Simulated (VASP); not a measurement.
# ScGe4 (P4/mmm) in VASP: notebook

The runs below take ScGe4 through single point, with PBE.

Everything below comes from runs of VASP 6.6.1. Logs are shortened: lines on timing, memory, paths and dates and some standing lists are left out, and cuts for length are marked.

## (1) The crystal as given

The structure is tetragonal, space group P4/mmm (No. 123). The conventional cell has a = 6.010 Å, b = 6.010 Å, c = 2.911 Å, α = 90.00°, β = 90.00°, γ = 90.00°. Around Sc (site symmetry 4/mmm) lie 8 Ge at 2.84 Å and 2 Sc at 2.91 Å. Ge (site symmetry m2m) is surrounded by 4 Ge at 2.56 to 2.91 Å and 2 Sc at 2.84 Å.

The cell was built by a generator and needn't be a form met in nature.

## (2) Single point, PBE

INCAR

```
PREC = Accurate
ENCUT = 520
EDIFF = 1E-6
ISMEAR = 0
SIGMA = 0.1
LREAL = False
LASPH = True
NELM = 100
ALGO = Fast
ISIF = 2
LWAVE = False
LCHARG = True
GGA = PE
LELF = True
LVHAR = True
NBANDS = 42
```

KPOINTS

```
Automatic mesh
0
Gamma
  6 6 14
```

POSCAR

```
ScGe4
1.0
    6.0100603771      0.0000000000      0.0000000000
    0.0000000000      6.0100603771      0.0000000000
    0.0000000000      0.0000000000      2.9110683949
Sc Ge
1 4
Direct
    0.0000000000      0.0000000000      0.5000000000
    0.2872484039      0.7127515961      0.0000000000
    0.7127515961      0.7127515961      0.0000000000
    0.2872484039      0.2872484039      0.0000000000
    0.7127515961      0.2872484039      0.0000000000
```

Potentials or basis: VASP PAW PBE potentials, release 64 (Sc_sv, Ge_d).

On the command line:

```
> cat potpaw_PBE.64/Sc_sv/POTCAR potpaw_PBE.64/Ge_d/POTCAR > POTCAR
> mpirun -np 1 vasp_std > vasp.out
```

OUTCAR:

```text
PREC = Accurate
   ENCUT = 520
   EDIFF = 1E-6
   ISMEAR = 0
   LREAL = False
   LASPH = True
   NELM = 100
   ISIF = 2
   GGA = PE

 ion  position               nearest neighbor table
   1  0.000  0.000  0.500-   2 2.84   3 2.84   4 2.84   5 2.84   2 2.84   3 2.84   4 2.84   5 2.84

   2  0.287  0.713  0.000-   3 2.56   4 2.56   1 2.84   1 2.84
   3  0.713  0.713  0.000-   2 2.56   5 2.56   1 2.84   1 2.84
   4  0.287  0.287  0.000-   2 2.56   5 2.56   1 2.84   1 2.84
   5  0.713  0.287  0.000-   3 2.56   4 2.56   1 2.84   1 2.84

  LATTYP: Found a simple tetragonal cell.
 ALAT       =     6.0100603771
 C/A-ratio  =     0.4843659152

  Lattice vectors:

 A1 = (   6.0100603771,   0.0000000000,   0.0000000000)
 A2 = (   0.0000000000,   6.0100603771,   0.0000000000)
 A3 = (   0.0000000000,   0.0000000000,   2.9110683949)

Analysis of symmetry for initial positions (statically):
=====================================================================
 Subroutine PRICEL returns:
 Original cell was already a primitive cell.

 Routine SETGRP: Setting up the symmetry group for a
 simple tetragonal supercell.

 Subroutine GETGRP returns: Found 16 space group operations
 (whereof 16 operations were pure point group operations)
 out of a pool of 16 trial point group operations.

The static configuration has the point symmetry D_4h.

Analysis of symmetry for dynamics (positions and initial velocities):
=====================================================================
 Subroutine PRICEL returns:
 Original cell was already a primitive cell.

 Routine SETGRP: Setting up the symmetry group for a
 simple tetragonal supercell.

 Subroutine GETGRP returns: Found 16 space group operations
 (whereof 16 operations were pure point group operations)
 out of a pool of 16 trial point group operations.

The dynamic configuration has the point symmetry D_4h.

 Subroutine INISYM returns: Found 16 space group operations
 (whereof 16 operations are pure point group operations),
 and found     1 'primitive' translations

----------------------------------------------------------------------------------------

                                     Primitive cell

  volume of cell :     105.1502

  direct lattice vectors                    reciprocal lattice vectors
     6.010060377  0.000000000  0.000000000     0.166387680  0.000000000  0.000000000
     0.000000000  6.010060377  0.000000000     0.000000000  0.166387680  0.000000000
     0.000000000  0.000000000  2.911068395     0.000000000  0.000000000  0.343516491

  length of vectors
     6.010060377  6.010060377  2.911068395     0.166387680  0.166387680  0.343516491

  position of ions in fractional coordinates (direct lattice)
     0.000000000  0.000000000  0.500000000
     0.287248404  0.712751596  0.000000000
     0.712751596  0.712751596  0.000000000
     0.287248404  0.287248404  0.000000000
     0.712751596  0.287248404  0.000000000

  ion indices of the primitive-cell ions
   primitive index   ion index
                 1           1
                 2           2
                 3           3
                 4           4
                 5           5

----------------------------------------------------------------------------------------

 KPOINTS: Automatic mesh

Automatic generation of k-mesh.
 Grid dimensions read from file:
 generate k-points for:    6    6   14

 Generating k-lattice:

  Cartesian coordinates                     Fractional coordinates (reciprocal lattice)
     0.027731280  0.000000000  0.000000000     0.166666667  0.000000000  0.000000000
     0.000000000  0.027731280  0.000000000     0.000000000  0.166666667  0.000000000
     0.000000000  0.000000000  0.024536892     0.000000000  0.000000000  0.071428571

  Length of vectors
     0.027731280  0.027731280  0.024536892

  Shift w.r.t. Gamma in fractional coordinates (k-lattice)
     0.000000000  0.000000000  0.000000000

 Subroutine IBZKPT returns following result:
 ===========================================

 Found     80 irreducible k-points:

 Following reciprocal coordinates:
            Coordinates               Weight
  0.000000  0.000000  0.000000      1.000000
  0.166667  0.000000  0.000000      4.000000
  0.333333  0.000000  0.000000      4.000000
  0.500000  0.000000  0.000000      2.000000
  0.166667  0.166667  0.000000      4.000000
  0.333333  0.166667  0.000000      8.000000
[... 16 lines left out ...]
  0.333333  0.000000  0.142857      8.000000
  0.500000  0.000000  0.142857      4.000000
 [... further k-points ...]
   k-points           NKPTS =     80   k-points in BZ     NKDIM =     80   number of bands    NBANDS=     42
   number of dos      NEDOS =    301   number of ions     NIONS =      5
   total plane-waves  NPLWV =  55296
   dimension x,y,z NGX =    48 NGY =   48 NGZ =   24
   dimension x,y,z NGXF=    96 NGYF=   96 NGZF=   48
   ions per type =               1   4
   NGX,Y,Z   is equivalent  to a cutoff of  13.28, 13.28, 13.71 a.u.
   NGXF,Y,Z  is equivalent  to a cutoff of  26.55, 26.55, 27.41 a.u.
 SYSTEM =  unknown system
   PREC   = accura    normal or accurate (medium, high low for compatibility)
   ISTART =      0    job   : 0-new  1-cont  2-samecut
   ICHARG =      2    charge: 1-file 2-atom 10-const
   ISPIN  =      1    spin polarized calculation?
   LNONCOLLINEAR =      F non collinear calculations
   LSORBIT =      F    spin-orbit coupling
   LASPH  =      T    aspherical Exc in radial PAW
   ENCUT  =  520.0 eV  38.22 Ry    6.18 a.u.  11.17 11.17  5.41*2*pi/ulx,y,z
   NELM   =    100;   NELMIN=  2; NELMDL= -5     # of ELM steps
   EDIFF  = 0.1E-05   stopping-criterion for ELM
   LREAL  =      F    real-space projection
   EDIFFG = 0.1E-04   stopping-criterion for IOM
   NSW    =      0    number of steps for IOM
   IBRION =     -1    ionic relax: 0-MD 1-quasi-New 2-CG
   NFREE  =      0    steps in history (QN), initial steepest desc. (CG)
   ISIF   =      2    stress and relaxation
   ISYM   =      2    0-nonsym 1-usesym 2-fastsym
   POTIM  = 0.5000    time-step for ionic-motion
   TEBEG  =    0.0;   TEEND  =   0.0 temperature during run
   PSTRESS=    0.0 pullay stress
   NELECT =      67.0000    total number of electrons
   NUPDOWN=      -1.0000    fix difference up-down
   EMIN   =  10.00;   EMAX   =-10.00  energy-range for DOS
   EFERMI =   0.00;   METHOD = LEGACY
   ISMEAR =     0;   SIGMA  =   0.10  broadening in eV -4-tet -1-fermi 0-gaus
   EFERMI_NEDOS =   21; number of points for ismear=-14 and -15
   IALGO  =     68    algorithm
   IMIX   =      4    mixing-type and parameters
     AMIX     =   0.40;   BMIX     =  1.00
     AMIX_MAG =   1.60;   BMIX_MAG =  1.00
  volume/ion in A,a.u.               =      21.03       141.92
  Fermi-wavevector in a.u.,A,eV,Ry     =   1.408736  2.662126 27.001282  1.984538
  Thomas-Fermi vector in A             =   2.530864
   LORBIT       =      0    0 simple, 1 ext, 2 COOP (PROOUT), +10 PAW based schemes
   GGA     = PE    functional components
   LHFCALC =     F    Hartree Fock is set to
   AEXX    =    0.0000 exact exchange contribution
   IVDW    =     0    specifies the selected vdW correction
   LEPSILON=     F    determine dielectric tensor
   LRPA    =     F    only Hartree local field effects (RPA)
 non-spin polarized calculation
 RMM-DIIS sequential band-by-band and
 Gauss-broadening in eV      SIGMA  =   0.10
  energy-cutoff  :      520.00
  volume of cell :      105.15
 maximum number of plane-waves:      2856
 NGX is ok and might be reduce to    48

 number of electron      67.0000074 magnetization

 Free energy of the ion-electron system (eV)
  ---------------------------------------------------
  ext. energy  EPLUGINS =         0.00000000
  ---------------------------------------------------
  free energy    TOTEN  =       -25.01302771 eV

  energy without entropy =      -25.00157837  energy(sigma->0) =      -25.00730304

 E-fermi :   5.0387     XC(G=0): -10.5110

 val. band max:        5.0297793814   @ k =   0.0000   0.0000   0.0714
 cond. band min:       5.0455558464   @ k =   0.1667   0.0000   0.0000
 fundamental gap:      0.0157764651
 Fermi energy:         5.0387184361

 k-point     1 :       0.0000    0.0000    0.0000
  band No.  band energies     occupation
      1     -44.2153      2.00000
      2     -22.8932      2.00000
      3     -22.8932      2.00000
      4     -22.5935      2.00000
      5     -19.2808      2.00000
      6     -19.2702      2.00000
[... 34 lines left out ...]
     41      10.1089      0.00000
     42      12.3868      0.00000

 k-point     2 :       0.1667    0.0000    0.0000
  band No.  band energies     occupation
      1     -44.2153      2.00000
      2     -22.8933      2.00000
      3     -22.8932      2.00000
      4     -22.5935      2.00000
      5     -19.2800      2.00000
      6     -19.2679      2.00000
[... 34 lines left out ...]
     41      10.2603      0.00000
     42      11.4588      0.00000

 k-point     3 :       0.3333    0.0000    0.0000
  band No.  band energies     occupation
      1     -44.2153      2.00000
      2     -22.8934      2.00000
      3     -22.8932      2.00000
      4     -22.5935      2.00000
      5     -19.2790      2.00000
      6     -19.2677      2.00000
[... 34 lines left out ...]
     41      10.6716      0.00000
     42      10.7511      0.00000

 k-point     4 :       0.5000    0.0000    0.0000
  band No.  band energies     occupation
      1     -44.2153      2.00000
      2     -22.8935      2.00000
      3     -22.8931      2.00000
      4     -22.5935      2.00000
      5     -19.2786      2.00000
      6     -19.2679      2.00000
[... 844 lines left out ...]
     41      10.3474      0.00000
     42      10.4740      0.00000

 k-point    23 :       0.3333    0.0000    0.1429
  band No.  band energies     occupation
      1     -44.2008      2.00000
      2     -22.8782      2.00000
      3     -22.8780      2.00000
      4     -22.7131      2.00000
      5     -19.2644      2.00000
      6     -19.2561      2.00000
[... 34 lines left out ...]
     41      10.1093      0.00000
     42      10.6089      0.00000

 k-point    24 :       0.5000    0.0000    0.1429
  band No.  band energies     occupation
      1     -44.2008      2.00000
      2     -22.8782      2.00000
      3     -22.8779      2.00000
      4     -22.7131      2.00000
      5     -19.2637      2.00000
      6     -19.2534      2.00000
[... 34 lines left out ...]
     41       9.1973      0.00000
     42       9.9195      0.00000

 [... further k-points ...]

------------------------ aborting loop because EDIFF is reached ----------------------------------------

  FORCE on cell =-STRESS in cart. coord.  units (eV):
  Direction    XX          YY          ZZ          XY          YZ          ZX
  --------------------------------------------------------------------------------------
  -------------------------------------------------------------------------------------
  Total        0.0421934      0.0421934      0.0323866      0.0000000      0.0000000      0.0000000
  in kB        0.6429025      0.6429025      0.4934754      0.0000000      0.0000000      0.0000000
  external PRESSURE =       0.5930935 kB  Pullay stress =       0.0000000 kB

 VOLUME and BASIS-vectors are now :
 -----------------------------------------------------------------------------
  energy-cutoff  :      520.00
  volume of cell :      105.15
      direct lattice vectors                 reciprocal lattice vectors
     6.010060377  0.000000000  0.000000000     0.166387680  0.000000000  0.000000000
     0.000000000  6.010060377  0.000000000     0.000000000  0.166387680  0.000000000
     0.000000000  0.000000000  2.911068395     0.000000000  0.000000000  0.343516491

 POSITION                                       TOTAL-FORCE (eV/Angst)
 -----------------------------------------------------------------------------------
      0.00000      0.00000      1.45553         0.000000      0.000000      0.000000
      1.72638      4.28368      0.00000         0.000892     -0.000892     -0.000000
      4.28368      4.28368      0.00000        -0.000892     -0.000892      0.000000
      1.72638      1.72638      0.00000         0.000892      0.000892     -0.000000
      4.28368      1.72638      0.00000        -0.000892      0.000892      0.000000
 -----------------------------------------------------------------------------------
    total drift:                                0.000000      0.000000     -0.000000

  FREE ENERGIE OF THE ION-ELECTRON SYSTEM (eV)
  ---------------------------------------------------
  free  energy   TOTEN  =       -25.0130277102 eV

  energy  without entropy=      -25.0015783735  energy(sigma->0) =      -25.00730304
```

Run time: 5.7 min. Hardware: 1 thread of Intel Xeon Platinum 8488C (Sapphire Rapids), shared host; peak memory 0.41 GiB.

Results:

```
Free energy            : -25.0130 eV
Pressure               : 0.1 GPa
Band gap on the k mesh : none (metal or under the smearing width)
```

## (3) Single point, PBE

This run uses another cell than the first one: it holds 10 atoms, not 5.

INCAR

```
SYSTEM = ScGe4
ALGO = Fast ; EDIFF = 1E-6
ENCUT = 520 ; GGA = PE
ISIF = 2 ; ISMEAR = 0
LASPH = .True. ; LCHARG = .True.
LELF = .True. ; LREAL = .False.
LVHAR = .True. ; LWAVE = .False.
NBANDS = 78 ; NELM = 100
PREC = Accurate ; SIGMA = 0.1
```

KPOINTS

```
k-points
0
Gamma
  4 4 4
  0 0 0
```

POSCAR

```
ScGe4
1.0
    5.1617836400      0.0000000000      0.0000000000
    0.0000000000      5.1617836400      0.0000000000
    0.0000000000      0.0000000000      6.3637878900
Sc Ge
2 8
Direct
    0.0000000000      0.0000000000      0.2500000000
    0.0000000000      0.0000000000      0.7500000000
    0.4612720000      0.7598320200      0.9035400000
    0.5387280000      0.7598320200      0.4035400000
    0.7598320200      0.5387280000      0.0964600000
    0.2401679800      0.4612720000      0.0964600000
    0.7598320200      0.4612720000      0.5964600000
    0.4612720000      0.2401679800      0.4035400000
    0.2401679800      0.5387280000      0.5964600000
    0.5387280000      0.2401679800      0.9035400000
```

Potentials or basis: VASP PAW PBE potentials, release 64 (Sc_sv, Ge_d).

On the command line:

```
> cat potpaw_PBE.64/Sc_sv/POTCAR potpaw_PBE.64/Ge_d/POTCAR > POTCAR
> mpirun -np 1 vasp_std > vasp.out
```

Run time: 4.5 min. Hardware: 1 thread of Intel Xeon Platinum 8375C at 2.90GHz (Ice Lake), shared host; peak memory 0.35 GiB.

Results (log left out):

```
Free energy            : -41.6229 eV
Pressure               : 29.7 GPa
Largest force          : 4.552 eV/Å
Band gap on the k mesh : none (metal or under the smearing width)
```

Forces in eV/Å, atoms in the order of the input:
```
Sc   0.000  0.000  0.000
Sc   0.000  0.000  0.000
Ge  -0.654  3.912 -2.233
Ge   0.654  3.912 -2.233
Ge   3.912  0.654  2.233
Ge  -3.912 -0.654  2.233
Ge   3.912 -0.654  2.233
Ge  -0.654 -3.912 -2.233
Ge  -3.912  0.654  2.233
Ge   0.654 -3.912 -2.233
```

Stress tensor (GPa, compression positive):
```
31.13  0.00  0.00
 0.00 31.13  0.00
 0.00  0.00 26.75
```

Levels at points of the mesh, in eV from the Fermi level:
| k point | band 65 | band 66 | band 67 | band 68 | band 69 | band 70 |
| --- | --- | --- | --- | --- | --- | --- |
| (0.00, 0.00, 0.00) | -0.70 | -0.59 | -0.53 | -0.24 | -0.24 | 0.17 |
| (0.50, 0.00, 0.00) | -0.94 | -0.52 | 0.04 | 0.40 | 0.45 | 0.46 |
| (0.50, 0.50, 0.00) | -0.44 | -0.35 | 0.33 | 0.35 | 0.35 | 0.79 |
| (0.00, 0.00, 0.50) | -1.16 | -1.16 | 0.03 | 0.03 | 0.34 | 0.34 |
| (0.50, 0.00, 0.50) | -0.47 | -0.47 | -0.45 | -0.45 | -0.21 | -0.21 |
| (0.50, 0.50, 0.50) | -0.49 | -0.49 | -0.15 | -0.15 | 0.24 | 0.24 |

Caveat: the pressure on the cell as given is tens of GPa; forces of over 1 eV/Å show positions far from the minimum, so gaps and moduli don't describe the material at rest.
